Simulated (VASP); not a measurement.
```
AuCu3
1.0
    3.76809     0.00000     0.00000
    0.00000     3.76809     0.00000
    0.00000     0.00000     3.76809
Cu Au
3 1
Cartesian
  0.00000   1.88404   1.88404
  1.88404   0.00000   1.88404
  1.88404   1.88404   0.00000
  0.00000   0.00000   0.00000
```

Calculation: vdW-DF-cx, VASP's PBE PAW potentials (set 64) (plane waves; VASP 6.6.1). Numerical set-up: 520 eV cut-off, 8×8×8 Γ-centred mesh, first-order Methfessel-Paxton smearing of 0.10 eV, potentials Cu Au.

Task: Give the stress tensor in GPa (positive for a compressed cell).

Result: 
```
-4.32   0.00   0.00
 0.00  -4.32   0.00
 0.00   0.00  -4.32
```
The pressure is its mean diagonal, -4.32 GPa.

The compound is Cu3Au in the L1_2 structure. This cell is one point of a volume scan, at 1.03 of the reference volume.
